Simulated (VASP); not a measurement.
Given:

```
CELL_PARAMETERS angstrom
     14.30101     0.00000     0.00000
     -7.15050    12.38504     0.00000
      0.00000     0.00000    12.76360
ATOMIC_POSITIONS crystal
  Pt 0.00000 0.00000 0.00000
  Pt 0.00000 0.00000 0.50000
  Pt 0.00000 0.25000 0.00000
  Pt 0.00000 0.25000 0.50000
  Pt 0.00000 0.50000 0.00000
  Pt 0.00000 0.50000 0.50000
  Pt 0.00000 0.75000 0.00000
  Pt 0.00000 0.75000 0.50000
  Pt 0.25000 0.00000 0.00000
  Pt 0.25000 0.00000 0.50000
  Pt 0.25000 0.25000 0.00000
  Pt 0.25000 0.25000 0.50000
  Pt 0.25000 0.50000 0.00000
  Pt 0.25000 0.50000 0.50000
  Pt 0.25000 0.75000 0.00000
  Pt 0.25000 0.75000 0.50000
  Pt 0.50000 0.00000 0.00000
  Pt 0.50000 0.00000 0.50000
  Pt 0.50000 0.25000 0.00000
  Pt 0.50000 0.25000 0.50000
  Pt 0.50000 0.50000 0.00000
  Pt 0.50000 0.75000 0.00000
  Pt 0.50000 0.75000 0.50000
  Pt 0.75000 0.00000 0.00000
  Pt 0.75000 0.00000 0.50000
  Pt 0.75000 0.25000 0.00000
  Pt 0.75000 0.25000 0.50000
  Pt 0.75000 0.50000 0.00000
  Pt 0.75000 0.50000 0.50000
  Pt 0.75000 0.75000 0.00000
  Pt 0.75000 0.75000 0.50000
  S  0.16667 0.08333 0.38983
  S  0.08333 0.16667 0.11017
  S  0.16667 0.08333 0.88983
  S  0.08333 0.16667 0.61017
  S  0.16667 0.33333 0.38983
  S  0.08333 0.41667 0.11017
  S  0.16667 0.33333 0.88983
  S  0.08333 0.41667 0.61017
  S  0.16667 0.58333 0.38983
  S  0.08333 0.66667 0.11017
  S  0.16667 0.58333 0.88983
  S  0.08333 0.66667 0.61017
  S  0.16667 0.83333 0.38983
  S  0.08333 0.91667 0.11017
  S  0.16667 0.83333 0.88983
  S  0.08333 0.91667 0.61017
  S  0.41667 0.08333 0.38983
  S  0.33333 0.16667 0.11017
  S  0.41667 0.08333 0.88983
  S  0.33333 0.16667 0.61017
  S  0.41861 0.33163 0.39312
  S  0.33333 0.41667 0.11017
  S  0.41667 0.33333 0.88983
  S  0.33085 0.41568 0.61332
  S  0.41173 0.58015 0.39295
  S  0.33333 0.66667 0.11017
  S  0.41667 0.58333 0.88983
  S  0.33333 0.66667 0.61017
  S  0.41667 0.83333 0.38983
  S  0.33333 0.91667 0.11017
  S  0.41667 0.83333 0.88983
  S  0.33333 0.91667 0.61017
  S  0.66667 0.08333 0.38983
  S  0.58333 0.16667 0.11017
  S  0.66667 0.08333 0.88983
  S  0.58333 0.16667 0.61017
  S  0.66667 0.33333 0.38983
  S  0.58333 0.41667 0.11017
  S  0.66667 0.33333 0.88983
  S  0.58060 0.41691 0.60697
  S  0.66225 0.58111 0.38545
  S  0.58333 0.66667 0.11017
  S  0.66667 0.58333 0.88983
  S  0.58431 0.66756 0.61134
  S  0.66667 0.83333 0.38983
  S  0.58333 0.91667 0.11017
  S  0.66667 0.83333 0.88983
  S  0.58333 0.91667 0.61017
  S  0.91667 0.08333 0.38983
  S  0.83333 0.16667 0.11017
  S  0.91667 0.08333 0.88983
  S  0.83333 0.16667 0.61017
  S  0.91667 0.33333 0.38983
  S  0.83333 0.41667 0.11017
  S  0.91667 0.33333 0.88983
  S  0.83333 0.41667 0.61017
  S  0.91667 0.58333 0.38983
  S  0.83333 0.66667 0.11017
  S  0.91667 0.58333 0.88983
  S  0.83333 0.66667 0.61017
  S  0.91667 0.83333 0.38983
  S  0.83333 0.91667 0.11017
  S  0.91667 0.83333 0.88983
  S  0.83333 0.91667 0.61017
```

Calculation: PBE GGA, VASP's PBE PAW potentials (set 64) (plane waves; VASP). Numerical set-up: PREC = Normal, LREAL = Auto, ISYM = 0, EDIFF = 1E-5, 400 eV cut-off, 1×1×1 Γ-centred mesh, Gaussian smearing of 0.050 eV, potentials Pt S.

The supercell is sampled at Γ alone, which is coarse: total energies, pressure and levels can be off, energies of defects by several tenths of an eV.

Problem. The ions are relaxed. What does this cell relax into?

Solution. 
```
CELL_PARAMETERS angstrom
     14.30101     0.00000     0.00000
     -7.15050    12.38504     0.00000
      0.00000     0.00000    12.76360
ATOMIC_POSITIONS crystal
  Pt 0.99999 0.99999 0.00003
  Pt 0.99977 0.99983 0.49991
  Pt 0.99999 0.25000 0.00022
  Pt 0.00046 0.25021 0.49875
  Pt 0.99999 0.49999 0.00002
  Pt 0.99968 0.49983 0.49999
  Pt 0.99998 0.74999 0.99983
  Pt 0.99898 0.74945 0.50121
  Pt 0.24999 0.00000 0.99982
  Pt 0.25021 0.00063 0.50142
  Pt 0.25001 0.25002 0.00003
  Pt 0.25329 0.25336 0.50019
  Pt 0.25001 0.49999 0.00000
  Pt 0.25333 0.49984 0.50031
  Pt 0.24999 0.74999 0.99982
  Pt 0.25021 0.74943 0.50160
  Pt 0.49999 0.99999 0.00002
  Pt 0.49981 0.99987 0.50014
  Pt 0.49999 0.25002 0.99999
  Pt 0.49977 0.25343 0.50003
  Pt 0.49999 0.49999 0.00001
  Pt 0.49999 0.74997 0.00000
  Pt 0.49985 0.74634 0.50022
  Pt 0.74998 0.99999 0.00022
  Pt 0.74937 0.99910 0.49859
  Pt 0.74998 0.25000 0.00021
  Pt 0.74932 0.25028 0.49858
  Pt 0.74996 0.50000 0.00001
  Pt 0.74625 0.49996 0.49985
  Pt 0.74996 0.74997 0.99999
  Pt 0.74629 0.74634 0.49986
  S  0.16749 0.08356 0.40382
  S  0.08336 0.16666 0.09632
  S  0.16664 0.08335 0.90371
  S  0.08330 0.16733 0.59629
  S  0.16810 0.33408 0.40248
  S  0.08336 0.41671 0.09632
  S  0.16653 0.33327 0.90377
  S  0.08321 0.41583 0.59638
  S  0.16750 0.58381 0.40400
  S  0.08337 0.66675 0.09615
  S  0.16664 0.58329 0.90371
  S  0.08270 0.66591 0.59687
  S  0.16657 0.83312 0.40597
  S  0.08337 0.91662 0.09616
  S  0.16666 0.83333 0.90341
  S  0.08274 0.91674 0.59677
  S  0.41586 0.08353 0.40392
  S  0.33326 0.16655 0.09625
  S  0.41670 0.08336 0.90371
  S  0.33404 0.16820 0.59794
  S  0.40610 0.31268 0.39439
  S  0.33331 0.41666 0.09628
  S  0.41665 0.33332 0.90373
  S  0.31233 0.40605 0.60605
  S  0.40629 0.59340 0.39468
  S  0.33326 0.66672 0.09625
  S  0.41665 0.58333 0.90373
  S  0.33401 0.66565 0.59817
  S  0.41584 0.83221 0.40404
  S  0.33324 0.91662 0.09615
  S  0.41670 0.83334 0.90370
  S  0.33368 0.91681 0.59701
  S  0.66584 0.08293 0.40317
  S  0.58328 0.16665 0.09632
  S  0.66674 0.08337 0.90388
  S  0.58380 0.16758 0.59626
  S  0.66543 0.33401 0.40209
  S  0.58333 0.41666 0.09628
  S  0.66672 0.33327 0.90377
  S  0.59334 0.40645 0.60568
  S  0.68684 0.59342 0.39420
  S  0.58332 0.66667 0.09628
  S  0.66666 0.58333 0.90373
  S  0.59354 0.68713 0.60581
  S  0.66552 0.83150 0.40215
  S  0.58327 0.91662 0.09632
  S  0.66672 0.83345 0.90377
  S  0.58384 0.91628 0.59631
  S  0.91676 0.08293 0.40311
  S  0.83332 0.16666 0.09663
  S  0.91661 0.08337 0.90389
  S  0.83296 0.16650 0.59406
  S  0.91668 0.33374 0.40313
  S  0.83333 0.41670 0.09632
  S  0.91661 0.33324 0.90388
  S  0.83203 0.41597 0.59617
  S  0.91616 0.58380 0.40361
  S  0.83344 0.66672 0.09625
  S  0.91663 0.58329 0.90371
  S  0.83144 0.66575 0.59762
  S  0.91622 0.83227 0.40354
  S  0.83333 0.91662 0.09632
  S  0.91663 0.83334 0.90371
  S  0.83220 0.91621 0.59614
```

Problem. How much energy does the relaxation gain?

Solution. The energy (σ→0) changes by -124.9 meV/atom, in 21 ionic steps. Most of this is not the vacancy's own relaxation: the host's S layers start too far from the Pt planes and move towards them throughout the cell, even far from the vacancy.

The cell is a supercell with a defect, built from a database entry that may be metastable or hypothetical: vac_Pt. The run is not spin-polarised, so no state with unpaired spins was tried.
